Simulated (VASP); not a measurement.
Given:

```xyz
1
Lattice="-3.0020 3.0020 3.0020 3.0020 -3.0020 3.0020 3.0020 3.0020 -3.0020" Properties=species:S:1:pos:R:3 pbc="T T T"
Cs     0.0000     0.0000     0.0000
```

Level of theory: PBEsol GGA, VASP's PBE PAW potentials (set 64) (plane waves; VASP). Numerical set-up: 480 eV cut-off, 8×8×8 Γ-centred mesh, first-order Methfessel-Paxton smearing of 0.10 eV, potentials Cs_sv.

Energy and stress use the plane-wave basis of the starting cell.

Task: The ions, cell shape and volume at an external pressure of 15.0 GPa are relaxed. Give the cell that the relaxation ends in.

Result: 
```xyz
1
Lattice="-1.9413 1.9413 1.9413 1.9413 -1.9413 1.9413 1.9413 1.9413 -1.9413" Properties=species:S:1:pos:R:3 pbc="T T T"
Cs     0.0000     0.0000     0.0000
```
Space group Im-3m (229), at a tolerance of 0.03 Å.

Task: How do energy and volume change from the first to the last step?

Result: The energy (σ→0) changes by +1440.4 meV/atom and the volume by -73.0 %, in 8 ionic steps.

```json
[
 {"step": "1", "E(σ→0) (eV)": "-0.9352", "max force (eV/Å)": "0.000", "pressure (GPa)": "0.00", "volume (Å³)": "108.21"},
 {"step": "2", "E(σ→0) (eV)": "7.6729", "max force (eV/Å)": "0.000", "pressure (GPa)": "250.21", "volume (Å³)": "14.47"},
 {"step": "3", "E(σ→0) (eV)": "-0.1047", "max force (eV/Å)": "0.000", "pressure (GPa)": "6.15", "volume (Å³)": "39.33"},
 {"step": "4", "E(σ→0) (eV)": "0.0289", "max force (eV/Å)": "0.000", "pressure (GPa)": "8.05", "volume (Å³)": "36.31"},
 {"step": "5", "E(σ→0) (eV)": "0.4793", "max force (eV/Å)": "0.000", "pressure (GPa)": "14.32", "volume (Å³)": "29.55"},
 {"step": "6", "E(σ→0) (eV)": "0.5707", "max force (eV/Å)": "0.000", "pressure (GPa)": "16.74", "volume (Å³)": "28.60"},
 {"step": "7", "E(σ→0) (eV)": "0.4548", "max force (eV/Å)": "0.000", "pressure (GPa)": "13.79", "volume (Å³)": "29.83"},
 {"step": "8", "E(σ→0) (eV)": "0.5052", "max force (eV/Å)": "0.000", "pressure (GPa)": "15.00", "volume (Å³)": "29.27"}
]
```

The compound is Cs in the bcc structure. This run relaxes it under an external pressure of 15 GPa. Symmetry was kept, so distortions that lower it aren't found. Real caesium leaves the bcc structure well below this pressure, so the compressed bcc cell is hypothetical.
